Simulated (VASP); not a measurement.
Calculation: LDA (Ceperley-Alder, Perdew-Zunger), VASP's LDA PAW potentials (set 64) (plane waves; VASP).

A VASP calculation is set up with these files.

**KPOINTS**
```
Automatic mesh
0
Gamma
4 6 6
0 0 0
```

**INCAR**
```
ALGO=Normal
EDIFF=1E-6
EDIFFG=-0.01
ENCUT=500
IBRION=2
ISIF=3
ISMEAR=0
LASPH=.True.
LATTICE_CONSTRAINTS=.FALSE. .FALSE. .TRUE.
LCHARG=.False.
LREAL=.False.
LWAVE=.False.
NELM=100
NSW=30
PREC=Accurate
SIGMA=0.05
SYSTEM=Si
```

### POSCAR
```
Si
1
    5.2154767434     0.0000000000     0.0000000000
    0.0000000000     3.7136546322     0.0000000000
    0.0000000000     0.0000000000     3.9077923060
Si
4
Direct
  0.0045127950   0.0000000000   0.0000000000
  0.2454872050   0.0000000000   0.5000000000
  0.5045127950   0.5000000000   0.5000000000
  0.7454872050   0.5000000000   0.0000000000
```

POTCAR, in this order: Si (LDA.64 set). Program: vasp_std.

The run wrote:

### OUTCAR
```
 ion  position               nearest neighbor table
   1  0.005  0.000  0.000-   4 2.30   4 2.30   2 2.32   2 2.32
   2  0.245  0.000  0.500-   3 2.30   3 2.30   1 2.32   1 2.32
   3  0.505  0.500  0.500-   2 2.30   2 2.30   4 2.32   4 2.32
   4  0.745  0.500  0.000-   1 2.30   1 2.30   3 2.32   3 2.32
  LATTYP: Found a simple orthorhombic cell.
 ALAT       =     3.7136546322
 B/A-ratio  =     1.0522767174
 C/A-ratio  =     1.4044054334
 Subroutine PRICEL returns following result:
  LATTYP: Found a body centered orthorhombic cell.
 ALAT       =     3.7136546322
 B/A-ratio  =     1.0522767174
 C/A-ratio  =     1.4044054334
 Subroutine GETGRP returns: Found  8 space group operations
The static configuration has the point symmetry C_2v.
 The point group associated with its full space group is D_2h.
The dynamic configuration has the point symmetry C_2v.
 Subroutine INISYM returns: Found  8 space group operations
 Subroutine IBZKPT returns following result:
 Found     48 irreducible k-points:

 Following reciprocal coordinates:
            Coordinates               Weight
  0.000000  0.000000  0.000000      1.000000
...
```

File OSZICAR:
```
       N       E                     dE             d eps       ncg     rms          rms(c)
DAV:   1     0.287390600724E+02    0.28739E+02   -0.59859E+03  1152   0.104E+03
DAV:   2    -0.220220750290E+02   -0.50761E+02   -0.46890E+02  1584   0.143E+02
DAV:   3    -0.242969191214E+02   -0.22748E+01   -0.22453E+01  1460   0.294E+01
DAV:   4    -0.243347343920E+02   -0.37815E-01   -0.37731E-01  1388   0.477E+00
DAV:   5    -0.243357659623E+02   -0.10316E-02   -0.10310E-02  1456   0.665E-01    0.762E+00
DAV:   6    -0.239053034436E+02    0.43046E+00   -0.23564E-01  1304   0.271E+00    0.459E+00
DAV:   7    -0.237260727298E+02    0.17923E+00   -0.42168E-01  1312   0.363E+00    0.429E-01
DAV:   8    -0.237255101279E+02    0.56260E-03   -0.37733E-02  1332   0.131E+00    0.197E-01
DAV:   9    -0.237245985827E+02    0.91155E-03   -0.25889E-03  1344   0.341E-01    0.964E-02
DAV:  10    -0.237246252305E+02   -0.26648E-04   -0.17768E-04  1416   0.960E-02    0.423E-02
DAV:  11    -0.237246361227E+02   -0.10892E-04   -0.21241E-05  1368   0.313E-02    0.109E-02
DAV:  12    -0.237246319743E+02    0.41484E-05   -0.12624E-05  1352   0.233E-02    0.706E-03
DAV:  13    -0.237246321211E+02   -0.14683E-06   -0.96676E-07   744   0.702E-03
   1 F= -.23724632E+02 E0= -.23724265E+02  d E =-.237246E+02
```

File OUTCAR:
```
------------------------ aborting loop because EDIFF is reached ----------------------------------------
  FORCE on cell =-STRESS in cart. coord.  units (eV):
  Direction    XX          YY          ZZ          XY          YZ          ZX
  --------------------------------------------------------------------------------------
  Total        2.5703320      3.2267107      0.0149538      0.0000000      0.0000000      0.0000000
  in kB       54.4092575     68.3036020      0.3165454      0.0000000      0.0000000      0.0000000
  external PRESSURE =      41.0098016 kB  Pullay stress =       0.0000000 kB
  volume of cell :       75.69
      direct lattice vectors                 reciprocal lattice vectors
     5.215476743  0.000000000  0.000000000     0.191737026  0.000000000  0.000000000
     0.000000000  3.713654632  0.000000000     0.000000000  0.269276521  0.000000000
     0.000000000  0.000000000  3.907792306     0.000000000  0.000000000  0.255898963
 POSITION                                       TOTAL-FORCE (eV/Angst)
 -----------------------------------------------------------------------------------
      0.02354      0.00000      0.00000        -0.002516     -0.000000      0.000000
      1.28033      0.00000      1.95390         0.002516     -0.000000      0.000000
      2.63127      1.85683      1.95390        -0.002516      0.000000      0.000000
      3.88807      1.85683      0.00000         0.002516     -0.000000      0.000000
 -----------------------------------------------------------------------------------
    total drift:                                0.000000     -0.000000     -0.000000
  FREE ENERGIE OF THE ION-ELECTRON SYSTEM (eV)
  ---------------------------------------------------
  free  energy   TOTEN  =       -23.7246321211 eV

  energy  without entropy=      -23.7238983943  energy(sigma->0) =      -23.72426526

 reached required accuracy - stopping structural energy minimisation
```
(Selected blocks of OUTCAR.)

File OUTCAR:
```
 val. band max:        6.4119039712   @ k =   0.0000   0.0000   0.1667

 cond. band min:       6.4747305812   @ k =   0.2500   0.0000   0.0000


 Fermi energy:         6.4658218023

 k-point     1 :       0.0000    0.0000    0.0000
  band No.  band energies     occupation
      1      -5.9902      2.00000
      2      -1.5866      2.00000
      3      -1.4210      2.00000
      4       2.8519      2.00000
      5       3.5586      2.00000
      6       6.0323      2.00000
      7       6.2832      2.00000
      8       6.4884      0.52341
      9       6.5719      0.00270
     10       7.0875      0.00000
     11       8.6689      0.00000
     12       8.6922      0.00000

 k-point     2 :       0.2500    0.0000    0.0000
  band No.  band energies     occupation
      1      -5.6928      2.00000
      2      -3.3888      2.00000
      3       0.6868      2.00000
      4       3.1224      2.00000
      5       3.8208      2.00000
      6       5.1164      2.00000
      7       5.1571      2.00000
      8       5.7288      2.00000
      9       6.4747      0.80106
     10       7.7384      0.00000
     11       8.1785      0.00000
     12       9.9642      0.00000

 k-point     3 :       0.5000    0.0000    0.0000
  band No.  band energies     occupation
      1      -4.8122      2.00000
      2      -4.8122      2.00000
      3       2.9705      2.00000
      4       2.9705      2.00000
      5       3.9132      2.00000
      6       3.9132      2.00000
      7       4.5835      2.00000
      8       4.5835      2.00000
      9       7.1598      0.00000
     10       7.1598      0.00000
     11       9.4788      0.00000
     12       9.4788      0.00000

 k-point     4 :       0.0000    0.1667    0.0000
  band No.  band energies     occupation
      1      -5.7262      2.00000
      2      -1.5468      2.00000
      3      -1.3080      2.00000
      4       2.3922      2.00000
      5       3.0662      2.00000
      6       4.9677      2.00000
...
```

The compound is Si in the diamond structure. This cell is bulk Si strained as in a (110) film, without surfaces, at a nominal in-plane strain of -3 % along both x and y. The strain is not exactly equal along the two: the in-plane sides have the ratio 1.404, where equally strained cubic diamond would keep √2. On this mesh the bands overlap: band 8 at Γ (6.4884 eV) lies above band 9 at k-point 2 (6.4747 eV). Both are partly filled, so the printed band edges don't mark a true gap. The k-mesh is coarse (spacing up to 0.30 per Å, 2π included), so the numbers may not be converged in it.
